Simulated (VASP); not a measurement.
Wanted: the native input for a VASP 6.6.1 run.

| Quantity | Value |
| --- | --- |
| Task | single point |
| Functional | PBE |
| Dispersion | D3(BJ) |
| Potentials or basis | VASP PAW PBE potentials, release 64 (Si) |
| Cutoff | 400 eV |
| k mesh | 2 × 2 × 2 |
| Occupations | gaussian, width 0.05 eV |
| Spin | no spin polarisation |
| Dipole correction | no |
| Further INCAR settings | ALGO = Normal; EDIFF = 1e-06; NBANDS = 48 |

The structure of Si (a cell with a defect) lies in POSCAR:

```
Si
1.0
    0.0000000000      5.4300000000      5.4300000000
    5.4300000000      0.0000000000      5.4300000000
    5.4300000000      5.4300000000      0.0000000000
Si
17
Direct
    0.0036671271     -0.0029654696     -0.0027129834
    0.1321789134      0.1227363720      0.1232409761
    0.0036773481     -0.0034591160      0.5036267035
    0.1250635359      0.1260381215      0.6250279926
    0.0034889503      0.5030434622     -0.0029379374
    0.1250115101      0.6247557090      0.1261796501
    0.0001009208      0.4999346225      0.5000790055
    0.1248581952      0.6243243094      0.6247981584
    0.5007651013      0.0003656538      0.0007267956
    0.6235801105      0.1234081031      0.1235541436
    0.4973128913     -0.0029755064      0.5036325967
    0.6232804788      0.1227176796      0.6321379374
    0.4971904236      0.5034255985     -0.0028453039
    0.6231055249      0.6317602210      0.1230471455
    0.4971255064      0.5030251381      0.5034196133
    0.6262011050      0.6247532228      0.6249736648
    0.7508813996      0.2503406998      0.2508224678
```

One way to write it, as run:

INCAR

```
ALGO = Normal ; EDIFF = 1E-6
ENCUT = 400 ; GGA = PE
GGA_COMPAT = F ; ISIF = 2
ISMEAR = 0 ; IVDW = 12
LASPH = T ; LCHARG = F
LREAL = F ; LWAVE = F
NBANDS = 48 ; NELM = 120
PREC = Accurate ; SIGMA = 0.05
```

KPOINTS

```
k-points
0
Gamma
  2 2 2
```

Potentials or basis: VASP PAW PBE potentials, release 64 (Si).

The run is started by

```console
$ cat potpaw_PBE.64/Si/POTCAR > POTCAR
$ mpirun -np 1 vasp_std > vasp.out
```

Results of the run:

- Pressure: 2.4 GPa
- Largest force: 0.030 eV/Å
- Band gap on the k mesh: zero (band 34 reaches 6.93 eV, above the bottom of band 35 at 6.68 eV)
- Dispersion energy per atom: -0.332 eV

Caveat: the k points lie up to 0.50 Å⁻¹ apart.

Run time: 84 s on 1 thread of AMD EPYC 9R45 96-Core Processor (Zen 5) (shared host), peak memory 0.31 GiB.
